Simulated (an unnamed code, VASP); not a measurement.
# Ni (Ni(100) film of 3 layers) in two plane-wave programs

Wanted: the spread between two codes on one cell, functional and k mesh. The cell is taken from a series of runs on this material, whose earlier steps may have relaxed, scaled, displaced or heated it; both programs get it as it stands.

Program: the unnamed code. Level of theory: plane waves, with VASP 6.6.1 beside it; PBE. Results are calculated unless marked as measured.

### Step 1. Starting point

The cell holds 3 atoms: 3 Ni. Its edges and angles: a = 2.489 Å, b = 2.489 Å, c = 14.520 Å, α = 90.0°, β = 90.0°, γ = 90.0°. It derives from Ni. Vacuum lies along c.

### Step 2. The unnamed code: single point, PBE

The unnamed code runs on its PAW soft_1 files.

A single point takes one fixed geometry, so differences don't come from the geometry; what else differs is listed under the comparison.

File input.yaml:

```yaml
crystal:
  lattice:
    - [2.48902, 0.0, 0.0]
    - [0.0, 2.48902, 0.0]
    - [0.0, 0.0, 14.52]
  atoms:
    - { symbol: Ni, position: [0.0, 0.0, 0.37878788], spin: 0.8 }
    - { symbol: Ni, position: [0.5, 0.5, 0.5], spin: 0.8 }
    - { symbol: Ni, position: [0.0, 0.0, 0.62121212], spin: 0.8 }
  periodic: [true, true, false]
kpoints:
  mp_grid: { grid: [8, 8, 1] }
hamiltonian:
  xc: pbe
  pseudopotentials: { kind: paw, paw: { folder: soft_1 } }
scf:
  occupations: { method: gaussian, width: 0.1 }
  lower_state_search: "off"
output:
  forces: true
  stress: true
  eigenvalues: true
  populations: true
magnetization:
  spin_polarized: true
```

On the command line:

```
> dft run input.yaml --threads 8 --pin off --max-ram 20480MiB --backend cpu --events-out ev --progress --plain --runs-dir out
```

Numbers of over 12 decimals in the logs are rounded to 6 here.

The log of the run:

```text
Warning: crystal.periodic: the lattice vector that does not repeat stood 0.000° off the slab's normal, 14.520 Å along it as the deck builds it. The run solves the slab on a vector along the normal, 30.840 Å long, with every atom where it was (on the deck's vector they left 11.00 Å outside them, and the widest stretch free of ions among them is 1.76 Å). A fractional position that the run reports is one of the run's ce [...]
crystal.periodic: the lattice vector that does not repeat stood 0.000° off the slab's normal, 14.520 Å along it as the deck builds it. The run solves the slab on a vector along the normal, 30.840 Å long, with every atom where it was (on the deck's vector they left 11.00 Å outside them, and the widest stretch free of ions among them is 1.76 Å). A fractional position that the run reports is one of the run's cell, which [...]
Engine: dft, aarch64-unknown-linux-gnu
Pseudopotentials: kind: paw
Pseudopotential: Ni, paw, valence charge 18, recommended cutoff 420 eV (normal), soft_1/Ni.paw
Functional definition: PBE
  parameter kappa = 0.804
  parameter beta = 0.066725
  exchange = pbe_x(kappa = kappa, mu = beta*pi^2/3)
  correlation = pbe_c(beta = beta)
Crystal: 3 atoms, lattice volume = 191.061 Å³
Basis set: ecut = 420 eV, 3703 PW (Γ), exchange–correlation on 36×36×432 points (8 copies of the dense FFT grid, shifted against one another)
Bands: 34, of which v1, the nominal top of the filled ones, is band 27 counted from 1 (26 counted from 0)
Symmetry: 16 space group operations
Space group: P4/mmm (ITA 123), of the structure as read, at distance tolerance 5.8e-5 Å
Magnetic group: BNS 123.339 (UNI 999), of the structure as read, at distance tolerance 5.8e-5 Å
k-points: 15 of 64
Non-local potential: Ni, projectors of the file, l = 0: 3, l = 1: 2, l = 2: 3, l = 3: 1
PAW form: soft (Blöchl's): semilocal exchange-correlation on the pseudo side does not see the compensation charge
PAW one-centre angular grid: Ni, 590 points (default); XC on 64 Gauss nodes
Initial density: superposition of atomic densities (neutral atoms: chi_scale 0, normalization atom)
Starting moments: Σ|m| = 2.4 μB on 3 of 3 sites
Initial wavefunctions: pseudopotential atomic-orbital guess
Functional: x = pbe(κ = 0.804, μ = 0.219515), c = pbe(β = 0.066725)
SCF iter   1: F=—  HF=-17518.888521 eV  |F-HF|=—  |Δ(HF+E_count)|=         —  Δρ=3.04e-2 (↑2.17e-2 ↓3.04e-2)  dr2=9.05e0  dr2_m=1.36e-1  M=1.860 μB ∫|m|=1.932 μB  β_m=0.30  ethr=3.10e-3  ⟨swp⟩=16.3  Hψ=7858  notcnv=0
preconditioner: auto → LDOS  [metal: Δε(μ)=0.016 eV  Ē_g=7.895 eV  σ=0.100 eV  W_gap=0.09  n_scr=20 (ndim 8)  ℏωp=14.7 eV  f_vac=0.760  D(μ)=7.55/eV (n_scr^D=62)]
spin=Collinear: LDOS preconditioning applied to the charge; magnetization (m = ρ↑ − ρ↓) channel mixes plain (no charge-response kernel on spin).
SCF iter   2: F=—  HF=-17517.758074 eV  |F-HF|=—  |Δ(HF+E_count)|=    1.13e0  Δρ=1.41e-2 (↑9.79e-3 ↓1.41e-2)  dr2=2.77e0  dr2_m=8.45e-2  M=2.149 μB ∫|m|=2.222 μB  β_m=0.30  ethr=3.10e-3  ⟨swp⟩=3.5  Hψ=2059  notcnv=0  defer=51
SCF iter   3: F=—  HF=-17517.409213 eV  |F-HF|=—  |Δ(HF+E_count)|=   3.49e-1  Δρ=8.32e-3 (↑8.32e-3 ↓5.49e-3)  dr2=2.25e-1  dr2_m=3.99e-2  M=2.188 μB ∫|m|=2.304 μB  β_m=1.00  ethr=3.10e-3  ⟨swp⟩=3.6  Hψ=1710  notcnv=0  defer=50
SCF iter   4: F=—  HF=-17517.393535 eV  |F-HF|=—  |Δ(HF+E_count)|=   1.57e-2  Δρ=3.66e-3 (↑3.58e-3 ↓3.66e-3)  dr2=4.43e-2  dr2_m=1.38e-2  M=2.195 μB ∫|m|=2.386 μB  β_m=0.30  ethr=4.16e-4  ⟨swp⟩=2.9  Hψ=1861  notcnv=0  defer=48
SCF iter   5: F=—  HF=-17517.414080 eV  |F-HF|=—  |Δ(HF+E_count)|=   2.05e-2  Δρ=3.84e-3 (↑2.46e-3 ↓3.84e-3)  dr2=3.16e-2  dr2_m=1.16e-2  M=2.200 μB ∫|m|=2.408 μB  β_m=0.30  ethr=8.20e-5  ⟨swp⟩=2.5  Hψ=1776  notcnv=0  defer=48
SCF iter   6: F=—  HF=-17517.433978 eV  |F-HF|=—  |Δ(HF+E_count)|=   1.99e-2  Δρ=3.95e-3 (↑3.11e-3 ↓3.95e-3)  dr2=5.09e-2  dr2_m=5.96e-3  M=2.209 μB ∫|m|=2.440 μB  β_m=1.00  ethr=5.84e-5  ⟨swp⟩=2.9  Hψ=1940  notcnv=0  defer=48
SCF iter   7: F=—  HF=-17517.429828 eV  |F-HF|=—  |Δ(HF+E_count)|=   4.15e-3  Δρ=1.36e-3 (↑1.36e-3 ↓9.38e-4)  dr2=2.76e-3  dr2_m=2.07e-3  M=2.208 μB ∫|m|=2.459 μB  β_m=0.30  ethr=5.84e-5  ⟨swp⟩=2.5  Hψ=1772  notcnv=0  defer=48
SCF iter   8: F=—  HF=-17517.433544 eV  |F-HF|=—  |Δ(HF+E_count)|=   3.72e-3  Δρ=1.89e-3 (↑9.47e-4 ↓1.89e-3)  dr2=1.61e-3  dr2_m=3.46e-3  M=2.210 μB ∫|m|=2.469 μB  β_m=0.30  ethr=5.11e-6  ⟨swp⟩=2.7  Hψ=1833  notcnv=0  defer=48
SCF iter   9: F=—  HF=-17517.435364 eV  |F-HF|=—  |Δ(HF+E_count)|=   1.82e-3  Δρ=9.61e-4 (↑9.10e-4 ↓9.61e-4)  dr2=1.29e-5  dr2_m=1.52e-3  M=2.212 μB ∫|m|=2.475 μB  β_m=0.30  ethr=2.97e-6  ⟨swp⟩=2.1  Hψ=1399  notcnv=0  defer=48
SCF iter  10: F=—  HF=-17517.436395 eV  |F-HF|=—  |Δ(HF+E_count)|=   1.03e-3  Δρ=7.84e-4 (↑7.84e-4 ↓7.39e-4)  dr2=1.66e-5  dr2_m=1.01e-3  M=2.212 μB ∫|m|=2.481 μB  β_m=0.30  ethr=2.39e-8  ⟨swp⟩=3.5  Hψ=2461  notcnv=0  defer=48
[...]
spin-set hold released at iteration 11 (site moments contracting): the magnetisation degrees of freedom join the quasi-Newton model from the next iteration; the mixer history was flushed
[...]
SCF iter  13: F=—  HF=-17517.437533 eV  |F-HF|=—  |Δ(HF+E_count)|=   3.46e-4  Δρ=3.06e-4 (↑1.96e-4 ↓3.06e-4)  dr2=3.28e-4  dr2_m=5.90e-5  M=2.214 μB ∫|m|=2.501 μB  β_m=0.77  ethr=2.39e-8  ⟨swp⟩=3.6  Hψ=2441  notcnv=0  defer=48
SCF iter  14: F=—  HF=-17517.437651 eV  |F-HF|=—  |Δ(HF+E_count)|=   1.18e-4  Δρ=4.28e-4 (↑3.17e-4 ↓4.28e-4)  dr2=6.05e-4  dr2_m=7.50e-6  M=2.215 μB ∫|m|=2.506 μB  β_m=0.53  ethr=2.39e-8  ⟨swp⟩=3.8  Hψ=2423  notcnv=0  defer=48
SCF iter  15: F=—  HF=-17517.437545 eV  |F-HF|=—  |Δ(HF+E_count)|=   1.06e-4  Δρ=1.14e-4 (↑1.14e-4 ↓3.41e-5)  dr2=2.33e-5  dr2_m=5.88e-6  M=2.215 μB ∫|m|=2.504 μB  β_m=0.76  ethr=2.39e-8  ⟨swp⟩=3.6  Hψ=2297  notcnv=0  defer=48
SCF iter  16: F=—  HF=-17517.437571 eV  |F-HF|=—  |Δ(HF+E_count)|=   2.60e-5  Δρ=1.56e-4 (↑1.54e-5 ↓1.56e-4)  dr2=2.95e-5  dr2_m=1.16e-5  M=2.215 μB ∫|m|=2.505 μB  β_m=0.76  ethr=2.39e-8  ⟨swp⟩=3.0  Hψ=1838  notcnv=0  defer=48
SCF iter  17: F=—  HF=-17517.437574 eV  |F-HF|=—  |Δ(HF+E_count)|=   3.27e-6  Δρ=5.04e-5 (↑5.04e-5 ↓2.62e-5)  dr2=7.20e-6  dr2_m=4.66e-7  M=2.215 μB ∫|m|=2.505 μB  β_m=0.73  ethr=2.39e-8  ⟨swp⟩=2.6  Hψ=1749  notcnv=0  defer=48
SCF iter  18: F=—  HF=-17517.437574 eV  |F-HF|=—  |Δ(HF+E_count)|=   1.18e-7  Δρ=1.46e-5 (↑9.14e-6 ↓1.46e-5)  dr2=2.82e-7  dr2_m=1.74e-7  M=2.215 μB ∫|m|=2.506 μB  β_m=0.82  ethr=1.33e-8  ⟨swp⟩=2.7  Hψ=1594  notcnv=0  defer=48
SCF iter  19: F=—  HF=-17517.437575 eV  |F-HF|=—  |Δ(HF+E_count)|=   2.47e-7  Δρ=1.48e-5 (↑3.74e-6 ↓1.48e-5)  dr2=4.65e-7  dr2_m=6.58e-8  M=2.215 μB ∫|m|=2.506 μB  β_m=0.82  ethr=5.22e-10  ⟨swp⟩=3.1  Hψ=1874  notcnv=0  defer=48
iter 20 met the thresholds in force, and the SCF goes on: an eigenvalue changes by 4.21 meV, over its tolerance of 0.50 meV (output.eigenvalues, Limitations)
SCF iter  20: F=-17517.437575 eV  HF=-17517.437575 eV  |F-HF|=4.48e-9  |Δ(HF+E_count)|=   1.19e-8  Δρ=3.05e-6 (↑1.15e-6 ↓3.05e-6)  dr2=1.60e-8  dr2_m=3.11e-9  M=2.215 μB ∫|m|=2.506 μB  β_m=0.91  ethr=1.85e-10  ⟨swp⟩=15.4  Hψ=6012  notcnv=0
SCF iter  21: F=-17517.437575 eV  HF=-17517.437575 eV  |F-HF|=6.37e-10  |Δ(HF+E_count)|=   9.91e-9  Δρ=9.49e-7 (↑4.77e-7 ↓9.49e-7)  dr2=2.05e-9  dr2_m=2.09e-10  M=2.215 μB ∫|m|=2.506 μB  ethr=2.97e-11  ⟨swp⟩=5.3  Hψ=3959  notcnv=0
SCF 1 converged in 21 iterations: F = -17517.437575 eV  dr2 = 2.05e-9
  greatest PAW one-centre occupation: 1.001 electrons in one spin orbital (limit 2), on the Ni atom at site 2 (counted from 0), in its partial waves of l = 1
SCF converged after 21 iterations
an eigenvalue changed by more than its tolerance at an iteration that met the thresholds in force, so the SCF went on 1 time: the last check found none over its tolerance
Magnetization: 2.2147 μB (28.1073 up, 25.8927 down)
Absolute magnetization: 2.5082 μB (∫|ρ↑−ρ↓|, with the PAW one-centre terms)
Spin contamination: 0.0321 ħ² per cell (⟨S²⟩ above its minimum at these occupations)
Per-site moments (μB) at R_I (Å): [(0.798927, 1.026720), (0.745724, 1.026720), (0.798927, 1.026720)]
Free energy (F): -17517.437575 eV
Harris-Foulkes:  -17517.437575 eV  (|F-HF|=6.37e-10)
Internal energy: -17517.414988 eV  (E = F + TS)
E sigma→0 (E₀):  -17517.426282 eV
Entropy (-TS):   -0.022586 eV (-7.529 meV/atom)
Fermi energy:    -4.868751 eV
--- Per-component energies (eV) ---
  E_band       = -2082.257022
  E_kinetic    = 1013.608611
  E_local      = -264705.815005  (includes V_loc(G=0)·N_el)
  E_nonlocal   = -347.686253
  E_hartree    = 132097.134670
  E_xc         = -334.546466
  E_vxc        = -431.279551  (∫ρ·V_xc dr)
  E_paw        = -4974.835834  (= ΣΔE_a)
  E_vpaw       = -1805.358346  (= ΣTr[D̂ρ^β])
  E_aug_tail   = 0.002810  (compensation charges beyond the density's cutoff)
  E_ewald      = 119734.722478
  E_smearing   = -0.022586  (= −TS)
  E_closure    = -0.000000  (closes the sum)
  Σ components = -17517.437575   (vs F -17517.437575, Δ=0.00e0)
--- Forces (eV/Å), atoms counted from 1 ---
  atom   1  Ni     0.00000000     0.00000000     0.32914143
  atom   2  Ni     0.00000000    -0.00000000     0.00000000
  atom   3  Ni     0.00000000     0.00000000    -0.32914143
  max |Σ_I F_I| component: 5.55e-17 eV/Å
--- 2D stress c σ (N/m, compression-positive) ---
       -5.473863       0.000000       0.000000
        0.000000      -5.473863       0.000000
        0.000000       0.000000       0.000000
  P = ½ c Tr σ = -5.4739 N/m
--- Band table (eV; the first three rows and the last of 30) ---
  k-point 0 ↑: bands = [... 23 lower, -6.0439, -6.0263, -5.5972, -5.4870, -5.4870, -5.4478, -5.3437, -3.3422, ... 3 higher]
  k-point 1 ↑: bands = [... 23 lower, -6.2400, -5.9097, -5.8813, -5.7577, -5.5380, -5.4340, -4.7005, -2.5610, ... 3 higher]
  k-point 2 ↑: bands = [... 23 lower, -6.0504, -5.9967, -5.9497, -5.8694, -5.5859, -5.4654, -3.5635, -0.9873, ... 3 higher]
  k-point 14 ↓: bands = [... 23 lower, -4.7552, -4.4805, -4.1317, -4.1311, -0.9104, -0.9104, 2.4195, 2.4195, ... 3 higher]
  ° read free of the cell's end (the report's vacuum.weakly_bound_levels)
--- Löwdin populations: 3 sites ---
  site symbol       q [e]    m [muB]
     0     Ni     17.8077     0.7891
     1     Ni     17.7574     0.7361
     2     Ni     17.8077     0.7891
  spilling = 0.011614 (of n_electrons = 54.000000)
```

Run time: 7.4 s. Hardware: 8 threads of Arm Neoverse N1, shared host; peak memory 0.7 GiB.

(Part 1 of 2 ends here.)

[Lines on the potential files, build, host, timing and source positions are cut from VASP's logs without a mark.]

[Logs are printed without paths, hosts, clocks, repeated set-up lines and the standing remarks that a program may print on its own settings, such as how far it seeks lower states.]

[Hosts, paths, dates, database ids (printed as entryN), source tags and the programs' standing remarks are cut or masked in the printed files.]

[VASP runs that did not converge can be left out without a line of their own.]
